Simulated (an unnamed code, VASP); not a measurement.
# Cross-check of Li3Cr between VASP and the unnamed code, part 2 of 2

One calculation is typed for both programs; each brings its own data sets. How far apart do they land? The two relaxations start from unlike cells of this crystal (the structure described is the unnamed code's start), so only their ends are compared.

VASP 6.6.1 and the unnamed code.

So far: Starting point; the unnamed code: relaxation of cell and atoms, PBEsol.

## (3) VASP: relaxation of cell and atoms, PBEsol

Level of this step: PBEsol, spin-polarised from a ferromagnetic start; plane waves and PAW (Cr_pv, Li_sv) (VASP).

Its own start cell and the same functional, mesh and smearing now go to VASP, with its own data sets.

Lines of VASP's logs that name or quote its potential files are left out.

INCAR reads:

```
SYSTEM = Li3Cr
PREC = Accurate
ENCUT = 750
EDIFF = 1E-07
NELM = 200
ISMEAR = -1
SIGMA = 0.05
LREAL = .FALSE.
ALGO = Normal
GGA = PS
NBANDS = 21
ISPIN = 2
MAGMOM = 4.11 0.06 0.06 0.06
LASPH = .TRUE.
LMAXMIX = 4
LORBIT = 11
LWAVE = .FALSE.
LCHARG = .FALSE.
ISIF = 3
IBRION = 2
NSW = 80
EDIFFG = -0.005
GGA_COMPAT = .FALSE.
NELMIN = 4
```

POSCAR reads:

```
Li3Cr
1.0
    4.1431153474      0.0000000000      0.0000000000
    0.0000000000      4.1431153474      0.0000000000
    0.0000000000      0.0000000000      4.1431153474
Cr Li
1 3
Direct
    0.0000000000      0.0000000000      0.0000000000
    0.5000000000      0.5000000000      0.0000000000
    0.5000000000      0.0000000000      0.5000000000
    0.0000000000      0.5000000000      0.5000000000
```

KPOINTS reads:

```
Automatic mesh
0
Gamma
7 7 7
0 0 0
```

The projector-augmented-wave data sets are Cr_pv and Li_sv (PBE family, release 64).

Command:

```console
mpirun -np 1 vasp_std
```

Numbers of over 12 decimals in the logs are rounded to 6 here.

Output:

```text
[banner, memory and clock lines left out]
running    1 mpi-ranks, on    1 nodes
 distrk:  each k-point on    1 cores,    1 groups
 distr:  one band on    1 cores,    1 groups

 POSCAR found type information on POSCAR CrLi
 POSCAR found :  2 types and       4 ions
|                                                                             |
|               ----> ADVICE to this user running VASP <----                  |
|                                                                             |
|     You enforced a specific xc type in the INCAR file but a different       |
|     [... a line on the potential file left out ...]
|     I HOPE YOU KNOW WHAT YOU ARE DOING!                                     |
|                                                                             |

 LDA part: xc-table for (Slater+PW92), standard interpolation
 POSCAR, INCAR and KPOINTS ok, starting setup
 FFT: planning ... GRIDC
 FFT: planning ... GRID_SOFT
 FFT: planning ... GRID
 WAVECAR not read
 entering main loop
       N       E                     dE             d eps       ncg     rms          rms(c)
DAV:   1     0.182514826528E+03    0.18251E+03   -0.11839E+04  1680   0.127E+03
DAV:   2     0.141670494821E+01   -0.18110E+03   -0.17628E+03  1695   0.351E+02
DAV:   3    -0.146550493785E+02   -0.16072E+02   -0.15811E+02  2821   0.700E+01
DAV:   4    -0.156289892802E+02   -0.97394E+00   -0.95955E+00  2429   0.185E+01
DAV:   5    -0.156998742302E+02   -0.70885E-01   -0.70876E-01  2441   0.364E+00    0.164E+01
DAV:   6    -0.220859938448E+02   -0.63861E+01   -0.85777E+01  1906   0.393E+01    0.325E+01
DAV:   7    -0.133891727312E+02    0.86968E+01   -0.54319E+01  1911   0.338E+01    0.750E+00
DAV:   8    -0.137088273584E+02   -0.31965E+00   -0.98468E-01  2105   0.424E+00    0.705E+00
DAV:   9    -0.140283748033E+02   -0.31955E+00   -0.16712E-01  2215   0.159E+00    0.497E+00
DAV:  10    -0.142168928692E+02   -0.18852E+00   -0.16134E-01  2025   0.197E+00    0.106E+00
DAV:  11    -0.142299970583E+02   -0.13104E-01   -0.16439E-02  2141   0.680E-01    0.374E-01
DAV:  12    -0.142295417959E+02    0.45526E-03   -0.26601E-03  2176   0.243E-01    0.358E-01
DAV:  13    -0.142298999624E+02   -0.35817E-03   -0.71894E-04  2339   0.142E-01    0.135E-01
DAV:  14    -0.142299425342E+02   -0.42572E-04   -0.59763E-04  2199   0.123E-01    0.715E-02
DAV:  15    -0.142299667007E+02   -0.24167E-04   -0.99046E-05  2118   0.469E-02    0.355E-02
DAV:  16    -0.142299722190E+02   -0.55183E-05   -0.14414E-05  2145   0.187E-02    0.140E-02
DAV:  17    -0.142299717148E+02    0.50415E-06   -0.60309E-06  2244   0.111E-02    0.350E-03
DAV:  18    -0.142299717574E+02   -0.42578E-07   -0.53256E-07  2271   0.371E-03
   1 F= -.14229972E+02 E0= -.14224947E+02  d E =-.142300E+02  mag=     4.9180
 curvature:   0.00 expect dE= 0.000E+00 dE for cont linesearch  0.000E+00
 trial: gam= 0.00000 g(F)=  0.000E+00 g(S)=  0.209E-04 ort = 0.000E+00 (trialstep = 0.100E+01)
 search vector abs. value=  0.209E-04
 bond charge predicted
       N       E                     dE             d eps       ncg     rms          rms(c)
DAV:   1    -0.142302777958E+02   -0.30608E-03   -0.35167E-03  1760   0.531E-01    0.172E-01
DAV:   2    -0.142301210432E+02    0.15675E-03   -0.35598E-03  1924   0.415E-01    0.221E-01
DAV:   3    -0.142300025382E+02    0.11850E-03   -0.46972E-04  1939   0.160E-01    0.266E-02
DAV:   4    -0.142299945709E+02    0.79674E-05   -0.36995E-05  2061   0.370E-02    0.153E-02
DAV:   5    -0.142299924997E+02    0.20712E-05   -0.65524E-06  2536   0.138E-02    0.425E-03
DAV:   6    -0.142299926326E+02   -0.13290E-06   -0.11450E-06  2379   0.593E-03    0.178E-03
DAV:   7    -0.142299927237E+02   -0.91135E-07   -0.46066E-08  1271   0.178E-03
   2 F= -.14229993E+02 E0= -.14224975E+02  d E =-.209663E-04  mag=     4.9183
 ZBRENT: can't locate minimum, use default step
 trial-energy change:   -0.000021  1 .order   -0.000019   -0.000021   -0.000016
 step:   4.0000(harm=  4.7023)  dis= 0.00000  next Energy=   -14.230021 (dE=-0.491E-04)
 reached required accuracy - stopping structural energy minimisation
```

OUTCAR, selected parts (step 3):

```text
ion  position               nearest neighbor table
   1  0.000  0.000  0.000-
   2  0.500  0.500  0.000-
   3  0.500  0.000  0.500-
   4  0.000  0.500  0.500-

  LATTYP: Found a simple cubic cell.
 ALAT       =     4.1431153474

 Subroutine GETGRP returns: Found 48 space group operations
 (whereof 48 operations were pure point group operations)

The static configuration has the point symmetry O_h .

 Found     20 irreducible k-points:

   k-points           NKPTS =     20   k-points in BZ     NKDIM =     20   number of bands    NBANDS=     21

   dimension x,y,z NGX =    40 NGY =   40 NGZ =   40
   dimension x,y,z NGXF=    80 NGYF=   80 NGZF=   80

   ENCUT  =  750.0 eV  55.12 Ry    7.42 a.u.   9.25  9.25  9.25*2*pi/ulx,y,z

   NELECT =      21.0000    total number of electrons

 k-points in reciprocal lattice and weights: Automatic mesh
   0.00000000  0.00000000  0.00000000       0.003
   0.14285714  0.00000000  0.00000000       0.017
   0.28571429  0.00000000  0.00000000       0.017
   0.42857143  0.00000000  0.00000000       0.017
   0.14285714  0.14285714  0.00000000       0.035
   0.28571429  0.14285714  0.00000000       0.070
   0.42857143  0.14285714  0.00000000       0.070
   0.28571429  0.28571429  0.00000000       0.035
   0.42857143  0.28571429  0.00000000       0.070
[...]
0.42857143  0.42857143  0.28571429       0.070
   0.42857143  0.42857143  0.42857143       0.023

 average (electrostatic) potential at core
       1 -73.1255       2 -62.4539       3 -62.4539       4 -62.4539

 E-fermi :   2.2932

 spin component 1
 k-point     1 :       0.0000    0.0000    0.0000
  band No.  band energies     occupation
    ...
      8       0.5813      1.00000
      9       0.5813      1.00000
     10       1.1731      1.00000
     11       1.1731      1.00000
     12       1.1731      1.00000
     13       3.6675      0.00000
     14       3.6675      0.00000
     15       3.6675      0.00000
     16       6.9436      0.00000
     17       8.3719      0.00000
    ...

 k-point     2 :       0.1429    0.0000    0.0000
  band No.  band energies     occupation
    ...
      8       0.5718      1.00000
      9       0.5842      1.00000
     10       1.0865      1.00000
     11       1.0865      1.00000
     12       1.1777      1.00000
     13       2.9635      0.00000
     14       3.9308      0.00000
     15       3.9308      0.00000
     16       7.3102      0.00000
     17       8.3720      0.00000
    ...

 k-point     3 :       0.2857    0.0000    0.0000
  band No.  band energies     occupation
    ...
      9       0.5506      1.00000
     10       0.9229      1.00000
     11       0.9229      1.00000
     12       1.1881      1.00000
     13       1.9146      0.99948
     14       4.6238      0.00000
     15       4.6238      0.00000
     16       7.3288      0.00000
     17       8.3094      0.00000
     18       8.3719      0.00000
    ...

 k-point     4 :       0.4286    0.0000    0.0000
  band No.  band energies     occupation
    ...
      9       0.5336      1.00000
     10       0.8125      1.00000
     11       0.8125      1.00000
     12       1.1965      1.00000
     13       1.4469      1.00000
     14       5.5594      0.00000
     15       5.5594      0.00000
     16       7.1732      0.00000
     17       7.2343      0.00000
     18       7.2343      0.00000
    ...

 k-point     5 :       0.1429    0.1429    0.0000
  band No.  band energies     occupation
    ...
      8       0.5650      1.00000
      9       0.5986      1.00000
     10       0.9864      1.00000
     11       1.0711      1.00000
     12       1.1214      1.00000
     13       3.1175      0.00000
     14       3.2792      0.00000
     15       4.1848      0.00000
     16       7.5376      0.00000
     17       8.3719      0.00000
    ...

 k-point     6 :       0.2857    0.1429    0.0000
  band No.  band energies     occupation
    ...
      9       0.5822      1.00000
     10       0.8457      1.00000
     11       0.9348      1.00000
     12       1.1210      1.00000
     13       2.0868      0.98415
     14       3.7852      0.00000
     15       4.8645      0.00000
     16       6.7879      0.00000
     17       8.3719      0.00000
     18       8.8229      0.00000
    ...

  Total        0.0189115      0.0189115      0.0189115     -0.0000000      0.0000000     -0.0000000
  in kB        0.4256754      0.4256754      0.4256754     -0.0000000      0.0000000     -0.0000000
  external PRESSURE =       0.4256754 kB  Pullay stress =       0.0000000 kB

  energy-cutoff  :      750.00
  volume of cell :       71.18
      direct lattice vectors                 reciprocal lattice vectors
     4.144315576  0.000000000 -0.000000000     0.241294366  0.000000000 -0.000000000
     0.000000000  4.144315576  0.000000000    -0.000000000  0.241294366  0.000000000
     0.000000000  0.000000000  4.144315576     0.000000000 -0.000000000  0.241294366

 POSITION                                       TOTAL-FORCE (eV/Angst)
 -----------------------------------------------------------------------------------
      0.00000      0.00000      0.00000        -0.000000      0.000000      0.000000
      2.07216      2.07216      0.00000         0.000000      0.000000      0.000000
      2.07216      0.00000      2.07216         0.000000      0.000000      0.000000
      0.00000      2.07216      2.07216         0.000000      0.000000      0.000000
 -----------------------------------------------------------------------------------
    total drift:                               -0.000000      0.000000     -0.000000

  FREE ENERGIE OF THE ION-ELECTRON SYSTEM (eV)
  ---------------------------------------------------
  free  energy   TOTEN  =       -14.2299927237 eV

  energy  without entropy=      -14.2199566403  energy(sigma->0) =      -14.22497468

 reached required accuracy - stopping structural energy minimisation

 total charge
# of ion       s       p       d       tot
------------------------------------------
    1        0.311   6.107   4.069  10.487
    2        2.037   0.060   0.000   2.097
    3        2.037   0.060   0.000   2.097
    4        2.037   0.060   0.000   2.097
--------------------------------------------------
tot          6.421   6.288   4.069  16.778

 magnetization (x)
# of ion       s       p       d       tot
------------------------------------------
    1        0.051   0.060   3.925   4.036
    2        0.001   0.007   0.000   0.008
    3        0.001   0.007   0.000   0.008
    4        0.001   0.007   0.000   0.008
--------------------------------------------------
tot          0.053   0.083   3.925   4.060

[... 6 further parts left out ...]
```

CONTCAR:

```
Li3Cr
   1.00000000000000
     4.1443155760293244    0.0000000000000000   -0.0000000000000000
     0.0000000000000000    4.1443155760293244    0.0000000000000000
     0.0000000000000000    0.0000000000000000    4.1443155760293244
  Cr              Li
     1     3
Direct
     0.0000000000000000    0.0000000000000000    0.0000000000000000
     0.5000000000000000    0.5000000000000000    0.0000000000000000
     0.5000000000000000    0.0000000000000000    0.5000000000000000
     0.0000000000000000    0.5000000000000000    0.5000000000000000
```

The cell holds one magnetic atom, so no antiferromagnetic order fits into it. The k-mesh is coarse for a metal.

## (4) Comparison

Known differences besides the potentials themselves: VASP starts from the moments at which the unnamed code ended; the data sets hold 23 valence electrons in the unnamed code (on its PAW soft_1 files) and 21 in VASP; the cutoff is 420 eV in the unnamed code and 750 eV in VASP; the unnamed code makes its cores anew for this functional, VASP keeps those of its PBE data sets; the unnamed code adds a Pulay correction to the stress that steers its cell, VASP none; site moments are counted in spheres of each program's own size. Total energies have different zeros and are not compared.

Compared:

```tsv
quantity	unnamed code	VASP	difference
volume (Å³)	71.61	71.18	+0.60 %
edge a after relaxation, in the typed setting (Å)	4.153	4.144	+0.20 %
total moment (μB)	4.92	4.92	0.00
moment on Cr1 (μB)	4.11	4.04	+0.08
moment on Li2 (μB)	0.06	0.01	+0.05
moment on Li3 (μB)	0.06	0.01	+0.05
moment on Li4 (μB)	0.06	0.01	+0.05
```

## (5) Outcome

```json
{
  "difference in volume (relaxation of cell and atoms, PBEsol)": "0.60 %"
}
```

**Reading.** The difference in volume is 0.60 % (relaxation of cell and atoms, PBEsol), within the 1.2 % picked in this series as the mark of a large difference, as far as the stopping tolerances let one tell. The data sets hold unlike numbers of valence electrons (23 in the unnamed code and 21 in VASP), so part of the differences may come from the potentials. Such differences can come from data sets, numerical settings and the points named under the comparisons, not from the functional's error against experiment.

[Lines on the potential files, build, host, timing and source positions are cut from VASP's logs without a mark.]

[Logs are printed without paths, hosts, clocks, repeated set-up lines and the standing remarks that a program may print on its own settings, such as how far it seeks lower states.]

[Hosts, paths, dates, database ids (printed as entryN), source tags and the programs' standing remarks are cut or masked in the printed files.]

[VASP runs that did not converge can be left out without a line of their own.]
